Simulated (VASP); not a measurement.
Data:

```xyz
8
Lattice="-0.0004 6.1258 6.1185 6.1258 -0.0004 6.1185 3.0627 3.0627 0.0000" Properties=species:S:1:pos:R:3 pbc="T T T"
Ga     6.1254     6.1254    12.2364
Ga     6.1261     9.1874     9.1782
Ga     9.1874     6.1261     9.1782
Sb     1.5314     1.5314     1.5293
Sb     4.5993     1.5261     4.5834
Sb     1.5261     4.5993     4.5834
Sb     4.5941     4.5941     7.6575
Al     6.1254     6.1254     6.1205
```

All values below come from PBEsol GGA, VASP's PBE PAW potentials (set 64) (plane waves; VASP 6.6.1). Numerical set-up: 400 eV cut-off, 4×4×7 Γ-centred mesh, tetrahedra with Blöchl corrections, potentials Ga_d Sb Al.

Unless said otherwise, spin-orbit coupling is left out, though it shifts the bands of the heavy elements here.

Tabulate the total density of states (states/eV per cell) against energy (eV; zero at the valence-band maximum or, without a gap, the Fermi level).

```json
[
 {"E (eV)": "-9.94", "DOS (states/eV)": "4.08"},
 {"E (eV)": "-9.34", "DOS (states/eV)": "5.32"},
 {"E (eV)": "-8.84", "DOS (states/eV)": "0.00"},
 {"E (eV)": "-8.24", "DOS (states/eV)": "0.00"},
 {"E (eV)": "-7.64", "DOS (states/eV)": "0.00"},
 {"E (eV)": "-7.14", "DOS (states/eV)": "0.00"},
 {"E (eV)": "-6.54", "DOS (states/eV)": "1.72"},
 {"E (eV)": "-5.94", "DOS (states/eV)": "3.14"},
 {"E (eV)": "-5.44", "DOS (states/eV)": "2.45"},
 {"E (eV)": "-4.84", "DOS (states/eV)": "1.87"},
 {"E (eV)": "-4.24", "DOS (states/eV)": "0.69"},
 {"E (eV)": "-3.74", "DOS (states/eV)": "0.79"},
 {"E (eV)": "-3.14", "DOS (states/eV)": "5.58"},
 {"E (eV)": "-2.54", "DOS (states/eV)": "6.27"},
 {"E (eV)": "-2.04", "DOS (states/eV)": "7.07"},
 {"E (eV)": "-1.44", "DOS (states/eV)": "5.85"},
 {"E (eV)": "-0.83", "DOS (states/eV)": "2.47"},
 {"E (eV)": "-0.33", "DOS (states/eV)": "1.23"},
 {"E (eV)": "0.27", "DOS (states/eV)": "0.01"},
 {"E (eV)": "0.87", "DOS (states/eV)": "0.60"},
 {"E (eV)": "1.37", "DOS (states/eV)": "3.74"},
 {"E (eV)": "1.97", "DOS (states/eV)": "6.72"},
 {"E (eV)": "2.57", "DOS (states/eV)": "4.62"},
 {"E (eV)": "3.07", "DOS (states/eV)": "3.60"},
 {"E (eV)": "3.67", "DOS (states/eV)": "1.03"}
]
```
Within 2 eV below the valence-band maximum the largest weight inside VASP's projection spheres is Sb p, then Ga p.

The structure was generated: AlGa3Sb4 was put into an ordered model structure (Amm2), which need not be its known phase. It was relaxed first.
